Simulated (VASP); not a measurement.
Take LiI (rock salt), against free atoms with fixed spin and no zero-point term, in VASP with PAW potentials, and its cohesive energy.

Q: One run gives 3.10 eV/atom. Which level is it?
A. LDA
B. HSE06
C. PBEsol
D. r2SCAN

A: A, LDA.  The others give 2.69 (HSE06), 2.85 (PBEsol), 2.81 (r2SCAN). The small step between PBEsol and r2SCAN isn't to be trusted: the free iodine atom's p hole is spread evenly over three orbitals in PBEsol, but sits in one orbital in r2SCAN.

Only levels that ran to the end are used. Left out are those held back, those with too coarse a band path, GW runs whose mesh misses a band edge, hybrids' fits of cells that aren't cubic and levels without matching references; a question may draw on a part of the rest.
